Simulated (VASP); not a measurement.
```xyz
3
Lattice="0.0000 3.2035 3.0754 3.2035 0.0000 3.0754 3.2035 3.2035 0.0000" Properties=species:S:1:pos:R:3 pbc="T T T"
Mg     1.6017     1.6017     1.5377
Mg     4.8052     4.8052     4.6130
Ge     0.0000     3.2035     3.0754
```

All values below come from PBE GGA, VASP's PBE PAW potentials (set 64) (plane waves; VASP 6.6.1). Numerical set-up: 480 eV cut-off, 6×6×6 Γ-centred mesh, Gaussian smearing of 0.050 eV, potentials Mg Ge_d.

Predict the energy per atom (σ→0), pressure, band gap (on the k-mesh) with the smallest direct gap where there is one.

- band gap (on the k-mesh): none (metal, semimetal or under 0.01 eV)
- energy per atom (σ→0): -2.765 eV/atom
- pressure: 2.34 GPa

The absolute energy has meaning only against runs of the same code, potentials and settings.

The compound is Mg2Ge in the antifluorite structure. This cell was strained or had an atom moved on purpose.
